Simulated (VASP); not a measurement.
All values below come from LDA (Ceperley-Alder, Perdew-Zunger), VASP's LDA PAW potentials (set 64) (plane waves; VASP).

A VASP calculation is set up with these files.

INCAR:
```
SYSTEM = TaS2
PREC = Accurate
ENCUT = 400
EDIFF = 1E-7
NELM = 100
ALGO = Normal
LREAL = .FALSE.
LASPH = .TRUE.
ISMEAR = -5
LMAXMIX = 6
LWAVE = .FALSE.
LCHARG = .TRUE.
LORBIT = 11
NEDOS = 601
ISIF = 2
LEFG = .TRUE.
```

### KPOINTS
```
Automatic mesh
0
Gamma
12 12 12
0 0 0
```

### POSCAR
```
TaS2
1.0
  1.6356793150   0.9443600907   5.9043372397
 -1.6356793150   0.9443600907   5.9043372397
  0.0000000000  -1.8887201814   5.9043372397
Ta S
1 2
Cartesian
  0.0000000000   0.0000000000  14.7612982876
 -0.0000000000   0.0000000000   7.2972299427
 -0.0000000000   0.0000000000  10.4094931028
```

POTCAR, in this order: Ta_pv S (LDA.64 set). Program: vasp_std.

The resulting files:

File OUTCAR:
```
 ion  position               nearest neighbor table
   1  0.833  0.833  0.833-   3 2.44   3 2.44   3 2.44   2 2.45   2 2.45   2 2.45
   2  0.412  0.412  0.412-   1 2.45   1 2.45   1 2.45
   3  0.588  0.588  0.588-   1 2.44   1 2.44   1 2.44
  LATTYP: Found a trigonal (rhomboedric) cell.
 ALAT       =     6.1990693691
 COS(alpha) =     0.8607569728
 Subroutine PRICEL returns:
 Original cell was already a primitive cell.
 Subroutine GETGRP returns: Found  6 space group operations
The static configuration has the point symmetry C_3v.
The dynamic configuration has the point symmetry C_3v.
 Subroutine INISYM returns: Found  6 space group operations
 Subroutine IBZKPT returns following result:
 Found    189 irreducible k-points:

 Following reciprocal coordinates:
            Coordinates               Weight
  0.000000  0.000000  0.000000      1.000000
  0.083333 -0.000000  0.000000      6.000000
  0.166667 -0.000000  0.000000      6.000000
  0.250000  0.000000  0.000000      6.000000
  0.333333  0.000000  0.000000      6.000000
  0.416667  0.000000  0.000000      6.000000
  0.500000  0.000000  0.000000      3.000000
  0.083333  0.083333  0.000000      6.000000
  0.166667  0.083333  0.000000     12.000000
  0.250000  0.083333  0.000000     12.000000
  0.333333  0.083333  0.000000     12.000000
  0.416667  0.083333  0.000000     12.000000
  0.500000  0.083333  0.000000     12.000000
 -0.416667  0.083333 -0.000000     12.000000
 -0.333333  0.083333 -0.000000     12.000000
 -0.250000  0.083333 -0.000000     12.000000
 -0.166667  0.083333  0.000000     12.000000
 -0.083333  0.083333  0.000000      6.000000
  0.166667  0.166667  0.000000      6.000000
  0.250000  0.166667  0.000000     12.000000
  0.333333  0.166667  0.000000     12.000000
  0.416667  0.166667  0.000000     12.000000
  0.500000  0.166667  0.000000     12.000000
 -0.416667  0.166667 -0.000000     12.000000
 -0.333333  0.166667 -0.000000     12.000000
 -0.250000  0.166667  0.000000     12.000000
 -0.166667  0.166667  0.000000      6.000000
  0.250000  0.250000  0.000000      6.000000
  0.333333  0.250000  0.000000     12.000000
  0.416667  0.250000  0.000000     12.000000
  0.500000  0.250000  0.000000     12.000000
 -0.416667  0.250000 -0.000000     12.000000
 -0.333333  0.250000 -0.000000     12.000000
 -0.250000  0.250000  0.000000      6.000000
  0.333333  0.333333  0.000000      6.000000
  0.416667  0.333333  0.000000     12.000000
  0.500000  0.333333  0.000000     12.000000
 -0.416667  0.333333 -0.000000     12.000000
 -0.333333  0.333333  0.000000      6.000000
  0.416667  0.416667  0.000000      6.000000
   k-points           NKPTS =    189   k-points in BZ     NKDIM =    189   number of bands    NBANDS=     15
   number of dos      NEDOS =    601   number of ions     NIONS =      3
   total plane-waves  NPLWV =  64000
   dimension x,y,z NGX =    40 NGY =   40 NGZ =   40
   dimension x,y,z NGXF=    80 NGYF=   80 NGZF=   80
   ions per type =               1   2
   PREC   = accura    normal or accurate (medium, high low for compatibility)
   ISTART =      0    job   : 0-new  1-cont  2-samecut
   ICHARG =      2    charge: 1-file 2-atom 10-const
   ISPIN  =      1    spin polarized calculation?
   LNONCOLLINEAR =      F non collinear calculations
   LSORBIT =      F    spin-orbit coupling
   INIWAV =      1    electr: 0-lowe 1-rand  2-diag
   ENCUT  =  400.0 eV  29.40 Ry    5.42 a.u.  10.11 10.11 10.11*2*pi/ulx,y,z
   NELM   =    100;   NELMIN=  2; NELMDL= -5     # of ELM steps
   EDIFF  = 0.1E-06   stopping-criterion for ELM
   LREAL  =      F    real-space projection
...
```

OSZICAR:
```
       N       E                     dE             d eps       ncg     rms          rms(c)
DAV:   1     0.131006660736E+03    0.13101E+03   -0.10631E+04  5686   0.115E+03
DAV:   2    -0.215527538210E+02   -0.15256E+03   -0.15124E+03  7245   0.296E+02
DAV:   3    -0.269419919104E+02   -0.53892E+01   -0.53743E+01  7603   0.562E+01
DAV:   4    -0.270023295632E+02   -0.60338E-01   -0.60303E-01  7465   0.637E+00
DAV:   5    -0.270035068975E+02   -0.11773E-02   -0.11769E-02  7818   0.825E-01    0.208E+01
DAV:   6    -0.257240427511E+02    0.12795E+01   -0.63623E+00  6935   0.165E+01    0.108E+01
DAV:   7    -0.255932017066E+02    0.13084E+00   -0.98956E-01  6981   0.581E+00    0.433E+00
DAV:   8    -0.255658675796E+02    0.27334E-01   -0.18508E-01  7410   0.300E+00    0.916E-01
DAV:   9    -0.255629889118E+02    0.28787E-02   -0.80665E-03  7088   0.716E-01    0.316E-01
DAV:  10    -0.255626304856E+02    0.35843E-03   -0.34372E-03  7413   0.402E-01    0.591E-02
DAV:  11    -0.255626465892E+02   -0.16104E-04   -0.26206E-04  6776   0.111E-01    0.352E-02
DAV:  12    -0.255626394505E+02    0.71387E-05   -0.62042E-05  7527   0.622E-02    0.183E-02
DAV:  13    -0.255626413907E+02   -0.19402E-05   -0.17736E-05  6797   0.304E-02    0.231E-03
DAV:  14    -0.255626415681E+02   -0.17741E-06   -0.84370E-07  7328   0.703E-03    0.139E-03
DAV:  15    -0.255626413283E+02    0.23987E-06   -0.65995E-08  4494   0.190E-03    0.863E-04
DAV:  16    -0.255626413119E+02    0.16359E-07   -0.99412E-09  3766   0.778E-04
   1 F= -.25562641E+02 E0= -.25562641E+02  d E =0.000000E+00
```

**OUTCAR**
```
------------------------ aborting loop because EDIFF is reached ----------------------------------------
  FORCE on cell =-STRESS in cart. coord.  units (eV):
  Direction    XX          YY          ZZ          XY          YZ          ZX
  --------------------------------------------------------------------------------------
  Total       -0.0324451     -0.0324451     -0.0772658      0.0000000      0.0000000      0.0000000
  in kB       -0.9499520     -0.9499524     -2.2622457      0.0000000      0.0000000      0.0000000
  external PRESSURE =      -1.3873834 kB  Pullay stress =       0.0000000 kB
  volume of cell :       54.72
      direct lattice vectors                 reciprocal lattice vectors
     1.635679315  0.944360091  5.904337240     0.305683391  0.176486351  0.056455673
    -1.635679315  0.944360091  5.904337240    -0.305683391  0.176486351  0.056455673
     0.000000000 -1.888720181  5.904337240     0.000000000 -0.352972702  0.056455673
  FREE ENERGIE OF THE ION-ELECTRON SYSTEM (eV)
  ---------------------------------------------------
  free  energy   TOTEN  =       -25.5626413119 eV

  energy  without entropy=      -25.5626413119  energy(sigma->0) =      -25.56264131

 total charge

# of ion       s       p       d       tot
------------------------------------------
    1        0.305   6.228   2.388   8.921
    2        1.352   2.376   0.000   3.728
    3        1.352   2.376   0.000   3.728
--------------------------------------------------
tot          3.009  10.980   2.388  16.377

 Electric field gradients after diagonalization (V/A^2)
 (convention: |V_zz| > |V_xx| > |V_yy|)
----------------------------------------------------------------------
 ion       V_xx      V_yy      V_zz     asymmetry (V_yy - V_xx)/ V_zz
----------------------------------------------------------------------
   1      81.068    81.054  -162.122       0.000
   2      15.924    15.924   -31.848       0.000
   3      16.521    16.521   -33.042       0.000
```
(Selected blocks of OUTCAR.)

For a metal the tetrahedron method with Blöchl corrections gives inexact stress and forces.

The structure comes from a computed database's TaS2 entry (R3m); how it stands against other phases isn't given here. It was relaxed first, which changed the volume by -10 %. The electron count is odd and the run is not spin-polarised, which forces a metal.
